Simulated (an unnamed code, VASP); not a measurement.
# SiTe2: VASP beside the unnamed code

Wanted: the spread between two codes on one cell, functional and k mesh. The cell is taken from a series of runs on this material, whose earlier steps may have relaxed, scaled, displaced or heated it; both programs get it as it stands.

Calculated with the unnamed code; plane waves, with VASP 6.6.1 beside it; PBE.

### 1. Starting point

The cell holds 3 atoms: 1 Si and 2 Te. Cell: a = 3.578 Å, b = 3.525 Å, c = 31.000 Å, α = 90.0°, β = 90.0°, γ = 120.5°. Vacuum lies along c.

### 2. The unnamed code: zone-centre phonons, PBE

The unnamed code runs on its PAW soft_1 files.

Second derivatives magnify differences that forces hide, and they need a tight electronic threshold.

Input file input.yaml:

```yaml
crystal:
  lattice:
    - [3.57804124, 0.0, 0.0]
    - [-1.78902062, 3.0367011174, 0.0]
    - [0.0, 0.0, 31.0]
  atoms:
    - { symbol: Si, position: [0.32977062, 0.6595412401, 0.3225806452] }
    - { symbol: Te, position: [0.6684480233, 0.3368960467, 0.3844943737] }
    - { symbol: Te, position: [0.6684480233, 0.3368960467, 0.2606669167] }
  periodic: [true, true, false]
kpoints:
  mp_grid: { grid: [15, 15, 1] }
hamiltonian:
  xc: pbe
  pseudopotentials: { kind: paw, paw: { folder: soft_1 } }
scf:
  occupations: { method: methfessel_paxton, width: 0.2 }
output:
  eigenvalues: true
phonons:
  method: dfpt
```

The run is started by

```console
> dft run input.yaml --threads 4 --pin off --max-ram 16384MiB --backend cpu --events-out ev --progress --plain --runs-dir out
```

Numbers of over 12 decimals in the logs are rounded to 6 here.

What it wrote:

```text
Warning: crystal.symmetry: narrowed to the stabiliser of the run's FFT grids — unitary ops 4 → 2. A phonons.method: dfpt run fills in the rows of the dynamical matrix that it does not solve by its symmetry operations, which is exact only for operations that map its FFT grids onto themselves: filled in by any other, the frequencies could depend on the order in which like atoms are typed, or, by more than the grids' own error, on where the crystal sits among the grids' points. Excluded: 2 operations. The run can therefore solve more perturbations, solve them on more k-points, or both, and cost more. [rest of the remark cut]
Engine: dft, aarch64-unknown-linux-gnu
Pseudopotentials: kind: paw
Pseudopotential: Si, paw, valence charge 4, recommended cutoff 420 eV (normal), soft_1/Si.paw
Pseudopotential: Te, paw, valence charge 16, recommended cutoff 420 eV (normal), soft_1/Te.paw
Functional definition: PBE
  parameter kappa = 0.804
  parameter beta = 0.066725
  exchange = pbe_x(kappa = kappa, mu = beta*pi^2/3)
  correlation = pbe_c(beta = beta)
Crystal: 3 atoms, lattice volume = 336.829 Å³
Basis set: ecut = 420 eV, 6509 PW (Γ), exchange–correlation on 48×48×432 points (8 copies of the dense FFT grid, shifted against one another)
Bands: 22, of which v1, the nominal top of the filled ones, is band 18 counted from 1 (17 counted from 0)
Symmetry: 4 space group operations
k-points: 64 of 225 (irreducible under 2 space group operations, time reversal used)
Non-local potential: Si, projectors of the file, l = 0: 2, l = 1: 2, l = 2: 1
Non-local potential: Te, projectors of the file, l = 0: 2, l = 1: 2, l = 2: 2, l = 3: 1
PAW form: soft (Blöchl's): semilocal exchange-correlation on the pseudo side does not see the compensation charge
PAW one-centre angular grid: Si, 110 points (default); XC on 64 Gauss nodes
PAW one-centre angular grid: Te, 590 points (default); XC on 64 Gauss nodes
Initial density: superposition of atomic densities (neutral atoms: chi_scale 0, normalization atom)
Initial wavefunctions: pseudopotential atomic-orbital guess
Functional: x = pbe(κ = 0.804, μ = 0.219515), c = pbe(β = 0.066725)
iter 1 solved again at ethr=1.79e-3 eV; its pass at ethr=3.10e-3 eV (dr2=6.44e-1 eV) is discarded
SCF iter   1: F=—  HF=-14595.136888 eV  |F-HF|=—  |Δ(HF+E_count)|=         —  Δρ=8.47e-3  dr2=6.74e-1  ethr=1.79e-3  ⟨swp⟩=1.3  Hψ=13136  notcnv=0
preconditioner: auto → LDOS  [metal: Δε(μ)=0.041 eV  Ē_g=8.016 eV  σ=0.200 eV  W_gap=0.17  n_scr=18 (ndim 8)  ℏωp=8.1 eV  f_vac=0.731  D(μ)=1.52/eV (n_scr^D=8)  β→1.0]
SCF iter   2: F=—  HF=-14595.068428 eV  |F-HF|=—  |Δ(HF+E_count)|=   6.85e-2  S|Δr|=    0.00e0  Δρ=3.66e-3  dr2=2.44e-1  ethr=1.79e-3  ⟨swp⟩=4.5  Hψ=3432  notcnv=0  defer=3
SCF iter   3: F=—  HF=-14595.033075 eV  |F-HF|=—  |Δ(HF+E_count)|=   3.54e-2  S|Δr|=    0.00e0  Δρ=1.29e-3  dr2=1.65e-2  ethr=6.79e-4  ⟨swp⟩=3.6  Hψ=3333  notcnv=0  defer=9
SCF iter   4: F=—  HF=-14595.030162 eV  |F-HF|=—  |Δ(HF+E_count)|=   2.91e-3  S|Δr|=    0.00e0  Δρ=2.01e-4  dr2=2.66e-4  ethr=4.57e-5  ⟨swp⟩=3.8  Hψ=2948  notcnv=0  defer=8
SCF iter   5: F=—  HF=-14595.030216 eV  |F-HF|=—  |Δ(HF+E_count)|=   5.37e-5  S|Δr|=    0.00e0  Δρ=3.55e-5  dr2=3.87e-6  ethr=7.40e-7  ⟨swp⟩=3.6  Hψ=3015  notcnv=0  defer=8
SCF iter   6: F=—  HF=-14595.030221 eV  |F-HF|=—  |Δ(HF+E_count)|=   4.33e-6  S|Δr|=    0.00e0  Δρ=6.50e-6  dr2=2.00e-7  ethr=1.07e-8  ⟨swp⟩=3.6  Hψ=3382  notcnv=0  defer=7
SCF iter   7: F=—  HF=-14595.030265 eV  |F-HF|=—  |Δ(HF+E_count)|=   4.47e-5  S|Δr|=    0.00e0  Δρ=1.22e-6  dr2=4.57e-9  ethr=5.56e-10  ⟨swp⟩=3.1  Hψ=3053  notcnv=0  defer=6
SCF iter   8: F=—  HF=-14595.030265 eV  |F-HF|=—  |Δ(HF+E_count)|=   2.17e-8  S|Δr|=    0.00e0  Δρ=3.66e-7  dr2=4.52e-10  ethr=1.27e-11  ⟨swp⟩=3.7  Hψ=3410  notcnv=0  defer=6
SCF iter   9: F=—  HF=-14595.030265 eV  |F-HF|=—  |Δ(HF+E_count)|=   2.15e-9  S|Δr|=    0.00e0  Δρ=8.74e-8  dr2=1.94e-11  ethr=1.26e-12  ⟨swp⟩=3.1  Hψ=3081  notcnv=0  defer=6
SCF iter  10: F=-14595.030265 eV  HF=-14595.030265 eV  |F-HF|=1.64e-10  |Δ(HF+E_count)|=   1.02e-9  S|Δr|=    0.00e0  Δρ=1.92e-8  dr2=8.10e-13  ethr=1.00e-12  ⟨swp⟩=16.2  Hψ=11789  notcnv=0
SCF 1 converged in 10 iterations: F = -14595.030265 eV  dr2 = 8.10e-13
  greatest PAW one-centre occupation: 0.998 electrons in one spin orbital (limit 2), on the Te atom at site 2 (counted from 0), in its partial waves of l = 2
DFPT response loops at Γ: preconditioner auto → none (partly filled bands, converged f_vac=0.735); β = 0.50; Broyden in place of MSR1
SCF converged after 10 iterations
Stability not checked: this state was not tested for a lower state beside it, because cold or Methfessel-Paxton smearing, or corrected tetrahedra, fill the levels in a way that the test cannot read (fill_not_monotonic; see scf.lower_state_search)
Free energy (F): -14595.030265 eV
Harris-Foulkes:  -14595.030265 eV  (|F-HF|=1.64e-10)
Internal energy: -14595.030055 eV  (E = F + TS)
E sigma→0 (E₀):  -14595.030213 eV
Entropy (-TS):   -0.000211 eV (-0.070 meV/atom)
Fermi energy:    -4.727697 eV
--- Per-component energies (eV) ---
  E_band       = -990.099214
  E_kinetic    = 383.257448
  E_local      = -63552.843756  (includes V_loc(G=0)·N_el)
  E_nonlocal   = 152.475360
  E_hartree    = 31533.467720
  E_xc         = -301.218525
  E_vxc        = -251.210149  (∫ρ·V_xc dr)
  E_paw        = -9850.905276  (= ΣΔE_a)
  E_vpaw       = -788.713725  (= ΣTr[D̂ρ^β])
  E_aug_tail   = 0.000222  (compensation charges beyond the density's cutoff)
  E_ewald      = 27040.736752
  E_smearing   = -0.000211  (= −TS)
  E_closure    = -0.000000  (closes the sum)
  Σ components = -14595.030265   (vs F -14595.030265, Δ=0.00e0)
--- Band table (eV; the first three rows and the last of 64) ---
  k-point 0: bands = [... 14 lower, -4.2125, -3.9359, -3.6029, -3.0464, -2.8447, -1.1217 (-1.1217°), -1.0671, -0.8061]
  k-point 1: bands = [... 14 lower, -4.7332, -4.3919, -3.3863, -3.2784, -3.1719, -1.3262 (-1.3262°), -0.9690, -0.6818]
  k-point 2: bands = [... 14 lower, -5.9654, -4.8082, -4.5292, -3.4928, -3.1656, -1.8293, -0.6812, -0.4582]
  k-point 63: bands = [... 14 lower, -8.8113, -8.1878, -6.6316, -5.8522, -4.7303, -2.6423, -0.7283, -0.5327]
  ° read free of the cell's end (the report's vacuum.weakly_bound_levels)
--- Phonons (Γ-DFPT): 9 representative perturbations + reference, on 64 of 225 k-points (Σ response iterations 33) ---
  ASR residual: 3.666e-5 → 0.000e0 eV/Å²; symmetrization residual: 1.013e-5 eV/Å²
  The last average, over the group as it would stand without the narrowing to the FFT grids, took up to 1.503e-6 eV/Å² of the zone centre's force constants
  ASR residual per site (eV/Å²): 2.11e-5 3.52e-5 3.67e-5
  Γ frequencies (cm⁻¹): 0.00 0.00 0.00 57.37 59.05 114.80 151.28 156.58 168.39
  non-analytic LO–TO correction: not included (Born effective charges unavailable; polar crystals: no LO–TO splitting at Γ)
```

It took 1.7 min on 4 threads of Arm Neoverse V2, shared host; peak memory 1.8 GiB.

(Continued in part 2 of 2.)

[Lines on the potential files, build, host, timing and source positions are cut from VASP's logs without a mark.]

[Logs are printed without paths, hosts, clocks, repeated set-up lines and the standing remarks that a program may print on its own settings, such as how far it seeks lower states.]

[Hosts, paths, dates, database ids (printed as entryN), source tags and the programs' standing remarks are cut or masked in the printed files.]

[VASP runs that did not converge can be left out without a line of their own.]
